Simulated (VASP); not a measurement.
VASP input:

### KPOINTS
```
Automatic mesh
0
Gamma
6 6 6
0 0 0
```

File POSCAR:
```
Si
1
    0.0000000000     2.7698100000     2.7698100000
    2.7698100000     0.0000000000     2.7698100000
    2.7698100000     2.7698100000     0.0000000000
Si
2
Direct
 -0.0126362458   0.0126362458   0.0306880255
  0.2500000000   0.2500000000   0.2500000000
```

### INCAR
```
SYSTEM = Si
PREC = Accurate
ENCUT = 400
EDIFF = 1E-6
NELM = 100
ALGO = Normal
LREAL = .FALSE.
LASPH = .TRUE.
ISMEAR = 0
SIGMA = 0.05
GGA = PE
LWAVE = .FALSE.
LCHARG = .FALSE.
ISIF = 2
IBRION = 2
NSW = 2
EDIFFG = -0.01
```

POTCAR, in this order: Si (PBE.64 set). Program: vasp_std.

The run wrote:

File standard output:
```
 POSCAR found type information on POSCAR Si
 POSCAR found :  1 types and       2 ions
 Reading from existing POTCAR
 Reading from existing POTCAR
 LDA part: xc-table for (Slater+PW92), standard interpolation
 POSCAR, INCAR and KPOINTS ok, starting setup
 WAVECAR not read
 entering main loop
       N       E                     dE             d eps       ncg     rms          rms(c)
DAV:   1     0.477120333528E+01    0.47712E+01   -0.28223E+03  1792   0.624E+02
DAV:   2    -0.106495185901E+02   -0.15421E+02   -0.14880E+02  2760   0.738E+01
DAV:   3    -0.108608338385E+02   -0.21132E+00   -0.21131E+00  2216   0.110E+01
DAV:   4    -0.108618213309E+02   -0.98749E-03   -0.98749E-03  2968   0.836E-01
DAV:   5    -0.108618218976E+02   -0.56671E-06   -0.56699E-06  2248   0.182E-02    0.455E+00
DAV:   6    -0.107565232509E+02    0.10530E+00   -0.66801E-02  2088   0.136E+00    0.277E+00
DAV:   7    -0.107073589262E+02    0.49164E-01   -0.13034E-01  2208   0.203E+00    0.160E-01
DAV:   8    -0.107084946195E+02   -0.11357E-02   -0.37712E-03  1944   0.461E-01    0.730E-02
DAV:   9    -0.107086970022E+02   -0.20238E-03   -0.20714E-04  2672   0.112E-01    0.565E-02
DAV:  10    -0.107087247560E+02   -0.27754E-04   -0.31797E-05  2000   0.415E-02    0.602E-03
DAV:  11    -0.107087248303E+02   -0.74276E-07   -0.10198E-06  2824   0.697E-03
   1 F= -.10708725E+02 E0= -.10708668E+02  d E =-.107087E+02
 curvature:   0.00 expect dE= 0.000E+00 dE for cont linesearch  0.000E+00
 trial: gam= 0.00000 g(F)=  0.224E+00 g(S)=  0.000E+00 ort = 0.000E+00 (trialstep = 0.100E+01)
 search vector abs. value=  0.224E+00
 bond charge predicted
       N       E                     dE             d eps       ncg     rms          rms(c)
DAV:   1    -0.107968120834E+02   -0.88087E-01   -0.30777E+00  2080   0.113E+01    0.560E-01
DAV:   2    -0.108068867503E+02   -0.10075E-01   -0.10058E-01  2736   0.263E+00    0.258E-01
DAV:   3    -0.108066172438E+02    0.26951E-03   -0.95223E-04  2208   0.225E-01    0.117E-01
DAV:   4    -0.108066586034E+02   -0.41360E-04   -0.52969E-04  2512   0.162E-01    0.169E-02
DAV:   5    -0.108066510213E+02    0.75821E-05   -0.10894E-04  2376   0.747E-02    0.104E-02
DAV:   6    -0.108066515707E+02   -0.54945E-06   -0.34730E-06  2320   0.151E-02
   2 F= -.10806652E+02 E0= -.10806652E+02  d E =-.979267E-01
 trial-energy change:   -0.097927  1 .order   -0.096341   -0.223921    0.031238
 step:   0.8815(harm=  0.8776)  dis= 0.05902  next Energy=   -10.808500 (dE=-0.998E-01)
```

**OUTCAR**
```
------------------------ aborting loop because EDIFF is reached ----------------------------------------
  FORCE on cell =-STRESS in cart. coord.  units (eV):
  Direction    XX          YY          ZZ          XY          YZ          ZX
  --------------------------------------------------------------------------------------
  Total       -0.8257949     -0.8240452     -0.8278155     -0.1366795     -0.1028518     -0.0526666
  in kB      -31.1317012    -31.0657391    -31.2078757     -5.1526884     -3.8774183     -1.9854830
  external PRESSURE =     -31.1351054 kB  Pullay stress =       0.0000000 kB
  volume of cell :       42.50
      direct lattice vectors                 reciprocal lattice vectors
     0.000000000  2.769810000  2.769810000    -0.180517797  0.180517797  0.180517797
     2.769810000  0.000000000  2.769810000     0.180517797 -0.180517797  0.180517797
     2.769810000  2.769810000  0.000000000     0.180517797  0.180517797 -0.180517797
 POSITION                                       TOTAL-FORCE (eV/Angst)
 -----------------------------------------------------------------------------------
      0.05304      2.79099      2.76045         0.165183      0.085203      0.224696
      1.45186      1.41372      1.39427        -0.165183     -0.085203     -0.224696
 -----------------------------------------------------------------------------------
    total drift:                               -0.000000      0.000000     -0.000000
  FREE ENERGIE OF THE ION-ELECTRON SYSTEM (eV)
  ---------------------------------------------------
  free  energy   TOTEN  =       -10.8066515707 eV

  energy  without entropy=      -10.8066515707  energy(sigma->0) =      -10.80665157
```
(Selected blocks of OUTCAR.)

Problem. Read input and log: which fault does this run have?
A) EDIFFG is positive, so the stop tests the energy change and not the forces
B) NSW is too small for the relaxation to finish
C) the Γ-only program was given a k-mesh
D) ISPIN is misspelt, so the run is not spin-polarised

Solution. B, NSW is too small for the relaxation to finish. Convergence was not reached. Against the sound run, the energy per atom (σ→0) increases by 0.002 eV/atom; the pressure rises by 0.02 GPa; the largest force goes up by 0.288 eV/Å; the band gap falls by 0.16 eV.

To mend it, set NSW = 40.

The mended run (PBE GGA, plane waves, VASP's PBE PAW potentials (set 64)) converges, and its OSZICAR ends with
```
   6 F= -.10810257E+02 E0= -.10810257E+02  d E =-.170475E-02
```

The compound is Si in the diamond structure. In the starting cell atoms are displaced from their ideal sites.
